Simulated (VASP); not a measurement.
```xyz
2
Lattice="0.0000 2.0109 2.0109 2.0109 0.0000 2.0109 2.0109 2.0109 0.0000" Properties=species:S:1:pos:R:3 pbc="T T T"
V      0.0000     0.0000     0.0000
N      2.0109     2.0109     2.0109
```

Computed with r2SCAN meta-GGA, VASP's PBE PAW potentials (set 64) (plane waves; VASP). Numerical set-up: 520 eV cut-off, 15×15×15 Γ-centred mesh, first-order Methfessel-Paxton smearing of 0.10 eV, potentials V_sv N.

Task: The job: VN (rock salt), 2 atoms, r2SCAN, static run, 520 eV, 15×15×15 Γ-centred mesh. Roughly how much core time does it take on a busy server core?

Result: About 2 core-minutes (one run on a shared machine, a rough figure). It had 120 irreducible k-points, 13 bands, up to 450 plane waves and 19 electronic steps.

The compound is VN in the rock salt structure, which distorts at low temperature. This cell is one point of a volume scan, at 0.94 of the reference volume.
